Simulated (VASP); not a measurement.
These are PBE GGA, VASP's PBE PAW potentials (set 64) (plane waves; VASP) values and carry that method's errors.

VASP input:

File POSCAR:
```
Be2C
1
    0.0000000000     2.1321591145     2.1321591145
    2.1321591145     0.0000000000     2.1321591145
    2.1321591145     2.1321591145     0.0000000000
Be C
2 1
Direct
  0.2500000000   0.2500000000   0.2500000000
  0.7500000000   0.7500000000   0.7500000000
  0.0000000000   0.0000000000   0.0000000000
```

**INCAR**
```
ALGO  =  Normal
EDIFF  =  1E-6
EDIFFG  =  -0.02
ENCUT  =  620
GGA  =  PE
IBRION  =  2
ISIF  =  3
ISMEAR  =  0
LASPH  =  .TRUE.
LCHARG  =  .FALSE.
LREAL  =  .FALSE.
LWAVE  =  .FALSE.
NELM  =  100
NSW  =  40
PREC  =  Accurate
PSTRESS  =  200
SIGMA  =  0.05
SYSTEM  =  Be2C
```

KPOINTS:
```
Automatic mesh
0
Gamma
9 9 9
0 0 0
```

POTCAR, in this order: Be C (PBE.64 set). Program: vasp_std.

Energy and stress use the plane-wave basis of the starting cell.

Problem. Estimate the energy per atom (σ→0), volume per atom.

Solution. 
```
Property                        Value
---------------------  --------------
energy per atom (σ→0)  -5.786 eV/atom
volume per atom          6.21 Å³/atom
```

**OSZICAR**
```
...
       N       E                     dE             d eps       ncg     rms          rms(c)
DAV:   1    -0.173619039461E+02   -0.52639E-01   -0.90759E-02   624   0.293E+00    0.324E-01
DAV:   2    -0.173590569506E+02    0.28470E-02   -0.10513E-02   568   0.703E-01    0.970E-02
DAV:   3    -0.173589154650E+02    0.14149E-03   -0.97825E-04   720   0.246E-01    0.267E-02
DAV:   4    -0.173588947917E+02    0.20673E-04   -0.29825E-05   656   0.440E-02    0.838E-03
DAV:   5    -0.173588915350E+02    0.32567E-05   -0.58586E-06   616   0.180E-02    0.227E-03
DAV:   6    -0.173588915261E+02    0.88206E-08   -0.11067E-07   288   0.388E-03
   3 F= -.15033101E+02 E0= -.15033101E+02  d E =-.241580E-01
```

The compound is Be2C in the antifluorite structure. This run relaxes it under an external pressure of 20 GPa. Symmetry was kept, so distortions that lower it aren't found.
